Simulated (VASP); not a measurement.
Given:

```
CELL_PARAMETERS angstrom
      5.72568     0.00000     0.00000
      0.00000     4.04867     0.00000
      0.00000     0.00000    26.67190
ATOMIC_POSITIONS crystal
  Tl 0.25000 0.00000 0.33900
  Tl 0.75000 0.00000 0.44633
  Tl 0.25000 0.00000 0.55367
  Tl 0.75000 0.00000 0.66100
  Br 0.75000 0.50000 0.33900
  Br 0.25000 0.50000 0.44633
  Br 0.75000 0.50000 0.55367
  Br 0.25000 0.50000 0.66100
```

The numbers are results of PBE GGA, VASP's PBE PAW potentials (set 64) (plane waves; VASP), not measurements. Numerical set-up: PREC = Normal, EDIFF = 1E-5, 400 eV cut-off, 4×5×1 Γ-centred mesh, Gaussian smearing of 0.050 eV, potentials Tl_d Br.

Problem. The ions are relaxed. Which structure does the run end with?

Solution. 
```
CELL_PARAMETERS angstrom
      5.72568     0.00000     0.00000
      0.00000     4.04867     0.00000
      0.00000     0.00000    26.67190
ATOMIC_POSITIONS crystal
  Tl 0.25000 0.00000 0.34240
  Tl 0.75000 0.00000 0.44243
  Tl 0.25000 0.00000 0.55757
  Tl 0.75000 0.00000 0.65760
  Br 0.75000 0.50000 0.34146
  Br 0.25000 0.50000 0.44216
  Br 0.75000 0.50000 0.55784
  Br 0.25000 0.50000 0.65854
```

Problem. How much energy does the relaxation gain?

Solution. The energy (σ→0) changes by -6.1 meV/atom, in 9 ionic steps.

```json
[
 {"step": "1", "E(σ→0) (eV)": "-21.8414", "max force (eV/Å)": "0.168", "pressure (GPa)": "-0.33", "volume (Å³)": "618.29"},
 {"step": "2", "E(σ→0) (eV)": "-21.8472", "max force (eV/Å)": "0.153", "pressure (GPa)": "-0.32", "volume (Å³)": "618.29"},
 {"step": "3", "E(σ→0) (eV)": "-21.8623", "max force (eV/Å)": "0.115", "pressure (GPa)": "-0.30", "volume (Å³)": "618.29"},
 {"step": "4", "E(σ→0) (eV)": "-21.8823", "max force (eV/Å)": "0.074", "pressure (GPa)": "-0.24", "volume (Å³)": "618.29"},
 {"step": "5", "E(σ→0) (eV)": "-21.8695", "max force (eV/Å)": "0.190", "pressure (GPa)": "-0.04", "volume (Å³)": "618.29"},
 {"step": "6", "E(σ→0) (eV)": "-21.8867", "max force (eV/Å)": "0.067", "pressure (GPa)": "-0.19", "volume (Å³)": "618.29"},
 {"step": "7", "E(σ→0) (eV)": "-21.8867", "max force (eV/Å)": "0.066", "pressure (GPa)": "-0.18", "volume (Å³)": "618.29"},
 {"step": "8", "E(σ→0) (eV)": "-21.8895", "max force (eV/Å)": "0.038", "pressure (GPa)": "-0.17", "volume (Å³)": "618.29"},
 {"step": "9", "E(σ→0) (eV)": "-21.8905", "max force (eV/Å)": "0.009", "pressure (GPa)": "-0.14", "volume (Å³)": "618.29"}
]
```

The cell is a thin slab with vacuum, built from TlBr (CsCl type): (110) face.
